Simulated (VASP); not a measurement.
# MgSe (001), 8 units: relaxation and electronic structure, part 3 of 3

Aim: model MgSe (001), 8 units by a slab and find how far its highest filled level lies below the vacuum.

VASP 6.6.1; PBE; plane waves and PAW (Mg, Se).

So far. Step 2 (Relaxing the slab): The run ended after 20 ionic steps, 0.175 eV below its first step, once the forces on the free atoms met EDIFFG = -0.03. Step 3 (Potential and states of the slab): The vacuum level lies 5.26 eV above the highest filled level at the upper face; both faces agree, as the slab has next to no dipole.

### Step 4. The slab in a field, field -0.1

A field across the slab, with the atoms held, gives the electronic response: the dipole changes linearly with the field, and the energy has a linear term from the slab's own dipole and a quadratic one from its polarisability.

The input, INCAR:

```
SYSTEM = MgSe
PREC = Normal
ENCUT = 300
EDIFF = 1E-06
NELM = 120
ISMEAR = 0
SIGMA = 0.05
LREAL = Auto
ALGO = Fast
GGA = PE
NBANDS = 48
LORBIT = 11
LWAVE = .FALSE.
LCHARG = .FALSE.
KPAR = 4
LASPH = .TRUE.
IDIPOL = 3
LDIPOL = .TRUE.
DIPOL = 0.5 0.5 0.5
EFIELD = -0.1
LVHAR = .TRUE.
```

The input, POSCAR:

```
MgSe
1.0
    3.8608030300      0.0000000000      0.0000000000
    0.0000000000      3.8608030300      0.0000000000
    0.0000000000      0.0000000000     37.1100000000
Mg Se
8 8
Direct
    0.5000000000      0.5000000000      0.2438902034
    0.0000000000      0.0000000000      0.3110445575
    0.5000000000      0.5000000000      0.3893412049
    0.0000000000      0.0000000000      0.4621220841
    0.5000000000      0.5000000000      0.5378779159
    0.0000000000      0.0000000000      0.6106587951
    0.5000000000      0.5000000000      0.6889554425
    0.0000000000      0.0000000000      0.7561097966
    0.0000000000      0.0000000000      0.2365379408
    0.5000000000      0.5000000000      0.3148299862
    0.0000000000      0.0000000000      0.3877332573
    0.5000000000      0.5000000000      0.4630884519
    0.0000000000      0.0000000000      0.5369115481
    0.5000000000      0.5000000000      0.6122667427
    0.0000000000      0.0000000000      0.6851700138
    0.5000000000      0.5000000000      0.7634620592
```

The input, KPOINTS:

```
Automatic mesh
0
Gamma
8 8 1
0 0 0
```

PAW data sets: Mg and Se (PBE family, release 64).

Started as:

```
mpirun -np 4 vasp_std
```

Output:

```text
[... set-up lines as in an earlier step ...]
 entering main loop
       N       E                     dE             d eps       ncg     rms          rms(c)
DAV:   1     0.281318846654E+03    0.28132E+03   -0.16313E+04  1456   0.663E+02
DAV:   2    -0.216467469943E+02   -0.30297E+03   -0.28760E+03  1952   0.153E+02
DAV:   3    -0.607678558446E+02   -0.39121E+02   -0.38753E+02  1824   0.576E+01
DAV:   4    -0.620922215256E+02   -0.13244E+01   -0.13214E+01  1816   0.123E+01
DAV:   5    -0.621298242952E+02   -0.37603E-01   -0.37589E-01  1832   0.194E+00    0.856E+00
RMM:   6    -0.597439121626E+02    0.23859E+01   -0.33164E+00  1607   0.437E+00    0.526E+00
RMM:   7    -0.593919098051E+02    0.35200E+00   -0.37030E+00  1781   0.458E+00    0.233E+00
RMM:   8    -0.593724027813E+02    0.19507E-01   -0.47922E-01  1720   0.192E+00    0.798E-01
RMM:   9    -0.593542763798E+02    0.18126E-01   -0.58091E-02  1862   0.693E-01    0.182E-01
RMM:  10    -0.593565668646E+02   -0.22905E-02   -0.18210E-02  1905   0.332E-01    0.209E-01
RMM:  11    -0.593551258868E+02    0.14410E-02   -0.36812E-03  1836   0.176E-01    0.335E-02
RMM:  12    -0.593554078631E+02   -0.28198E-03   -0.85248E-04  1876   0.866E-02    0.273E-02
RMM:  13    -0.593555234270E+02   -0.11556E-03   -0.18186E-04  1964   0.391E-02    0.139E-02
RMM:  14    -0.593557307979E+02   -0.20737E-03   -0.45039E-05  1829   0.212E-02    0.877E-03
RMM:  15    -0.593558888180E+02   -0.15802E-03   -0.34681E-05  1835   0.142E-02    0.874E-03
RMM:  16    -0.593559577768E+02   -0.68959E-04   -0.19701E-05  1778   0.982E-03    0.332E-03
RMM:  17    -0.593559772367E+02   -0.19460E-04   -0.35027E-06  1486   0.444E-03    0.133E-03
RMM:  18    -0.593559860083E+02   -0.87716E-05   -0.11485E-06  1398   0.238E-03    0.119E-03
RMM:  19    -0.593559940561E+02   -0.80478E-05   -0.80192E-07  1353   0.188E-03    0.111E-03
RMM:  20    -0.593560006800E+02   -0.66239E-05   -0.16965E-07   997   0.103E-03    0.287E-04
RMM:  21    -0.593560049474E+02   -0.42674E-05   -0.16820E-07  1011   0.993E-04    0.398E-04
RMM:  22    -0.593560063495E+02   -0.14020E-05   -0.39153E-08   862   0.771E-04    0.139E-04
RMM:  23    -0.593560069205E+02   -0.57101E-06   -0.17837E-08   797   0.718E-04
   1 F= -.59356007E+02 E0= -.59356007E+02  d E =-.644785E-14
```

The job ended after 23 s (4 MPI ranks of Intel Xeon 6975P-C (Granite Rapids), shared host; peak memory 0.99 GiB).

OUTCAR, selected parts (step 4):

```text
 Found     15 irreducible k-points:

   NELECT =      64.0000    total number of electrons

 dipolmoment           0.000000      0.000000     -0.159107 electrons x Angstroem

 E-fermi :  -0.0322

 k-point     1 :       0.0000    0.0000    0.0000
  band No.  band energies     occupation
    ...
     28      -0.5053      2.00000
     29      -0.5053      2.00000
     30      -0.4683      2.00000
     31      -0.2916      2.00000
     32      -0.2916      2.00000
     33       1.6671      0.00000
     34       1.8811      0.00000
     35       2.1489      0.00000
     36       2.2529      0.00000
     37       2.8082      0.00000
    ...

 k-point     2 :       0.1250    0.0000    0.0000
  band No.  band energies     occupation
    ...
     28      -0.7086      2.00000
     29      -0.4893      2.00000
     30      -0.4805      2.00000
     31      -0.3521      2.00000
     32      -0.2905      2.00000
     33       2.1685      0.00000
     34       2.4257      0.00000
     35       2.6316      0.00000
     36       2.8307      0.00000
     37       3.1944      0.00000
    ...

  Total       -0.2439630     -0.2439630      0.1890524      0.0000000      0.0000000      0.0000000
  in kB       -0.7066239     -0.7066239      0.5475788      0.0000000      0.0000000      0.0000000
  external PRESSURE =      -0.2885564 kB  Pullay stress =       0.0000000 kB

 POSITION                                       TOTAL-FORCE (eV/Angst)
 -----------------------------------------------------------------------------------
      1.93040      1.93040      9.05077        -0.000000      0.000000      0.027321
      0.00000      0.00000     11.54286        -0.000000      0.000000      0.044490
      1.93040      1.93040     14.44845        -0.000000      0.000000      0.037717
      0.00000      0.00000     17.14935        -0.000000      0.000000      0.040012
      1.93040      1.93040     19.96065        -0.000000     -0.000000      0.034462
      0.00000      0.00000     22.66155         0.000000      0.000000      0.036395
      1.93040      1.93040     25.56714        -0.000000     -0.000000      0.028401
      0.00000      0.00000     28.05923        -0.000000      0.000000      0.034812
      0.00000      0.00000      8.77792        -0.000000      0.000000     -0.047340
      1.93040      1.93040     11.68334        -0.000000     -0.000000     -0.029330
      0.00000      0.00000     14.38878         0.000000      0.000000     -0.039720
      1.93040      1.93040     17.18521        -0.000000     -0.000000     -0.044207
      0.00000      0.00000     19.92479         0.000000      0.000000     -0.030035
      1.93040      1.93040     22.72122        -0.000000      0.000000     -0.034834
      0.00000      0.00000     25.42666        -0.000000     -0.000000     -0.043276
      1.93040      1.93040     28.33208        -0.000000      0.000000     -0.014867
 -----------------------------------------------------------------------------------
    total drift:                               -0.000000      0.000000      0.000004

  FREE ENERGIE OF THE ION-ELECTRON SYSTEM (eV)
  ---------------------------------------------------
  free  energy   TOTEN  =       -59.3560069205 eV

  energy  without entropy=      -59.3560069205  energy(sigma->0) =      -59.35600692

 vacuum level on the upper side and lower side of the slab         5.793         4.106

 total charge
# of ion       s       p       d       tot
------------------------------------------
    1        0.145   0.113   0.029   0.287
    2        0.142   0.118   0.032   0.292
    3        0.141   0.119   0.033   0.293
    4        0.141   0.119   0.032   0.292
    5        0.141   0.119   0.032   0.292
    6        0.141   0.119   0.033   0.293
    7        0.142   0.118   0.032   0.292
    8        0.145   0.112   0.029   0.286
    9        1.438   2.450   0.009   3.897
   10        1.435   2.502   0.013   3.950
   11        1.435   2.489   0.011   3.935
   12        1.435   2.496   0.012   3.942
   13        1.435   2.496   0.012   3.942
   14        1.435   2.489   0.011   3.935
   15        1.435   2.503   0.013   3.951
   16        1.438   2.449   0.009   3.896
--------------------------------------------------
tot         12.622  20.812   0.340  33.774

[... 9 parts as in an earlier step ...]

[... 5 further parts left out ...]
```

Numbers from this step:

```
electronic cycles              : 23
free energy (TOTEN)            : -59.3560 eV
Fermi energy                   : -0.0322 eV
dipole moment                  : 0, 0, -0.1591 e·Å
gap on the k-mesh              : 1.682 eV
least direct gap on the k-mesh : 1.959 eV
```

The planar average of the electrostatic potential oscillates, so the rows of the table below give means over windows of 2.78 Å about each position, cut where the curve ends. Its maxima inside the range that stand out by 2 % of the span (Å: eV): 6.1: 4.67, 10.3: 2.16, 13.0: 2.86, 15.8: 2.67, 18.6: 2.86, 21.3: 2.76, 24.1: 3.03, 26.8: 2.41, 36.6: 5.82. Its minima: 0.5: 4.14, 8.9: -9.95, 11.6: -10.1, 14.4: -9.93, 17.2: -9.95, 19.9: -9.91, 22.7: -9.80, 25.5: -9.88, 28.2: -9.66.

Zero at the Fermi level. Table of planar average of the electrostatic potential by height; means over each step:

height (Å), planar average of the electrostatic potential (eV) and a bar from the least value:
```
     1.39        4.3 ##########################
     4.17        4.5 ##########################
     6.95        3.2 ######################
     9.73       -3.5 
    12.51       -3.3 #
    15.29       -3.3 #
    18.07       -3.3 #
    20.85       -3.3 #
    23.63       -3.1 #
    26.41       -3.4 #
    29.19       -1.2 ########
    31.97        5.3 #############################
    34.75        5.6 ##############################
```

VASP counts the dipole in electrons times Å, so a positive number points the physical dipole along −c. A positive EFIELD is likewise a physical field along −c.

Energy at zero smearing: -59.35601 eV.

### Step 5. The slab in a field, field 0.1

INCAR, as its differences from that of step 4:

```diff
@@ -19,3 +19,3 @@
 DIPOL = 0.5 0.5 0.5
-EFIELD = -0.1
+EFIELD = 0.1
 LVHAR = .TRUE.
```

POSCAR is that of step 4.

KPOINTS is that of step 4.

Started as:

```
mpirun -np 4 vasp_std
```

Output:

```text
[... set-up lines as in an earlier step ...]
 entering main loop
       N       E                     dE             d eps       ncg     rms          rms(c)
DAV:   1     0.281098680792E+03    0.28110E+03   -0.16314E+04  1456   0.663E+02
DAV:   2    -0.217131738376E+02   -0.30281E+03   -0.28719E+03  1952   0.153E+02
DAV:   3    -0.607808361515E+02   -0.39068E+02   -0.38696E+02  1840   0.577E+01
DAV:   4    -0.620928464094E+02   -0.13120E+01   -0.13091E+01  1816   0.122E+01
DAV:   5    -0.621298805402E+02   -0.37034E-01   -0.37018E-01  1808   0.193E+00    0.856E+00
RMM:   6    -0.597439240429E+02    0.23860E+01   -0.33144E+00  1610   0.437E+00    0.526E+00
RMM:   7    -0.593918345214E+02    0.35209E+00   -0.36922E+00  1780   0.457E+00    0.233E+00
RMM:   8    -0.593723068723E+02    0.19528E-01   -0.47678E-01  1722   0.192E+00    0.796E-01
RMM:   9    -0.593542991460E+02    0.18008E-01   -0.57843E-02  1861   0.692E-01    0.183E-01
RMM:  10    -0.593565325838E+02   -0.22334E-02   -0.17740E-02  1911   0.329E-01    0.207E-01
RMM:  11    -0.593551292684E+02    0.14033E-02   -0.36101E-03  1835   0.175E-01    0.334E-02
RMM:  12    -0.593554103997E+02   -0.28113E-03   -0.83374E-04  1861   0.860E-02    0.269E-02
RMM:  13    -0.593555227541E+02   -0.11235E-03   -0.17588E-04  1967   0.388E-02    0.141E-02
RMM:  14    -0.593557395422E+02   -0.21679E-03   -0.44324E-05  1818   0.210E-02    0.816E-03
RMM:  15    -0.593558890872E+02   -0.14955E-03   -0.32914E-05  1828   0.138E-02    0.874E-03
RMM:  16    -0.593559582013E+02   -0.69114E-04   -0.18678E-05  1750   0.942E-03    0.316E-03
RMM:  17    -0.593559775224E+02   -0.19321E-04   -0.33006E-06  1480   0.428E-03    0.135E-03
RMM:  18    -0.593559867164E+02   -0.91940E-05   -0.10858E-06  1394   0.235E-03    0.124E-03
RMM:  19    -0.593559938682E+02   -0.71517E-05   -0.73100E-07  1329   0.177E-03    0.114E-03
RMM:  20    -0.593560028986E+02   -0.90304E-05   -0.27688E-07  1035   0.114E-03    0.312E-04
RMM:  21    -0.593560049937E+02   -0.20952E-05   -0.95583E-08   932   0.897E-04    0.387E-04
RMM:  22    -0.593560068133E+02   -0.18195E-05   -0.60890E-08   901   0.829E-04    0.138E-04
RMM:  23    -0.593560069409E+02   -0.12762E-06   -0.58901E-09   726   0.688E-04
   1 F= -.59356007E+02 E0= -.59356007E+02  d E =-.111920E-12
```

The job ended after 19 s (4 MPI ranks; peak memory 1 GiB; 74 s of CPU time).

OUTCAR, selected parts (step 5):

```text
   NELECT =      64.0000    total number of electrons

 dipolmoment           0.000000      0.000000      0.159108 electrons x Angstroem

 E-fermi :  -0.0464

 k-point     4 :       0.3750    0.0000    0.0000
  band No.  band energies     occupation
    ...
     28      -0.7773      2.00000
     29      -0.7244      2.00000
     30      -0.6243      2.00000
     31      -0.5214      2.00000
     32      -0.4090      2.00000
     33       3.4135      0.00000
     34       3.6636      0.00000
     35       3.7466      0.00000
     36       3.8654      0.00000
     37       3.9876      0.00000
    ...

  Total       -0.2439638     -0.2439638      0.1890607      0.0000000     -0.0000000      0.0000000
  in kB       -0.7066262     -0.7066262      0.5476028      0.0000000     -0.0000000      0.0000000
  external PRESSURE =      -0.2885499 kB  Pullay stress =       0.0000000 kB

 POSITION                                       TOTAL-FORCE (eV/Angst)
 -----------------------------------------------------------------------------------
      1.93040      1.93040      9.05077         0.000000      0.000000     -0.034817
      0.00000      0.00000     11.54286         0.000000      0.000000     -0.028399
      1.93040      1.93040     14.44845         0.000000      0.000000     -0.036395
      0.00000      0.00000     17.14935         0.000000      0.000000     -0.034463
      1.93040      1.93040     19.96065         0.000000     -0.000000     -0.040013
      0.00000      0.00000     22.66155         0.000000      0.000000     -0.037718
      1.93040      1.93040     25.56714         0.000000     -0.000000     -0.044496
      0.00000      0.00000     28.05923         0.000000      0.000000     -0.027318
      0.00000      0.00000      8.77792         0.000000      0.000000      0.014842
      1.93040      1.93040     11.68334         0.000000      0.000000      0.043289
      0.00000      0.00000     14.38878         0.000000      0.000000      0.034839
      1.93040      1.93040     17.18521         0.000000      0.000000      0.030030
      0.00000      0.00000     19.92479         0.000000      0.000000      0.044204
      1.93040      1.93040     22.72122         0.000000      0.000000      0.039720
      0.00000      0.00000     25.42666         0.000000      0.000000      0.029318
      1.93040      1.93040     28.33208         0.000000      0.000000      0.047378
 -----------------------------------------------------------------------------------
    total drift:                                0.000000      0.000000      0.000026

  FREE ENERGIE OF THE ION-ELECTRON SYSTEM (eV)
  ---------------------------------------------------
  free  energy   TOTEN  =       -59.3560069409 eV

  energy  without entropy=      -59.3560069409  energy(sigma->0) =      -59.35600694

 vacuum level on the upper side and lower side of the slab         4.106         5.793

[... 13 parts as in an earlier step ...]

[... 4 further parts left out ...]
```

Numbers from this step:

```
Fermi energy  : -0.0464 eV
dipole moment : 0, 0, 0.1591 e·Å
```

The planar average of the electrostatic potential oscillates, so the rows of the table below give means over windows of 2.78 Å about each position, cut where the curve ends. Its maxima inside the range that stand out by 2 % of the span (Å: eV): 0.5: 5.84, 10.3: 2.43, 13.0: 3.04, 15.8: 2.77, 18.6: 2.87, 21.3: 2.69, 24.1: 2.88, 26.8: 2.18, 31.0: 4.69. Its minima: 8.9: -9.65, 11.6: -9.87, 14.4: -9.79, 17.2: -9.90, 19.9: -9.94, 22.7: -9.91, 25.5: -10.1, 28.2: -9.93, 36.6: 4.15.

Zero at the Fermi level. Planar average of the electrostatic potential against height; means over each step:

height (Å), planar average of the electrostatic potential (eV) and a bar from the least value:
```
     1.39        5.7 ##############################
     4.17        5.5 #############################
     6.95        3.6 #######################
     9.73       -3.3 #
    12.51       -3.1 #
    15.29       -3.2 #
    18.07       -3.3 #
    20.85       -3.3 #
    23.63       -3.3 #
    26.41       -3.6 
    29.19       -1.5 #######
    31.97        4.6 ##########################
    34.75        4.3 ##########################
```

Energy at zero smearing: -59.35601 eV.

### Step 6. Derived quantities

This step: slab, PBE; plane waves and PAW (VASP 6.6.1).

This step runs nothing: it gathers the runs above.

Numbers from this step:

```
polarisability per area of the slab or monolayer : 1.537 Å
ionisation potential at the upper face           : 5.261 eV
```

VASP counts both for electrons: a positive EFIELD is a field along -c, and a positive dipole, in electrons times A, points along -c. Field, by row:

| EFIELD (eV/Å) | dipole along z (e Å) | energy change (eV) |
| --- | --- | --- |
| -0.1 | -0.1591 | -0.007954 |
| 0 | 0 | 0 |
| 0.1 | 0.1591 | -0.007954 |

The polarisability is the slope of the dipole against the field, as a volume for each unit of area.

### Step 7. Summary of results

| Item | Value |
| --- | --- |
| ionisation potential of the clean slab | 5.26 eV |
| polarisability per area of the slab or monolayer | 1.54 Å |

The ionisation potential is 5.26 eV at both faces. The atom that ends on top (Se) moved outwards by 0.22 Å, counted from the mean of all atoms. Semilocal band edges put the ionisation potential too low and the gap too small. The cell in the plane was kept as given and was not relaxed here. The slab has a gap, so the level below the vacuum is counted from the highest filled level.

[Lines on the potential files, build, host, timing and source positions are cut from VASP's logs without a mark.]

[Logs are printed without paths, hosts, clocks, repeated set-up lines and the standing remarks that a program may print on its own settings, such as how far it seeks lower states.]

[Hosts, paths, dates, database ids (printed as entryN), source tags and the programs' standing remarks are cut or masked in the printed files.]

[Runs that stopped without an error message from VASP are left out.]

[In band tables of VASP the shares of atoms and orbitals are scaled to a sum of 1 inside the atoms' spheres.]
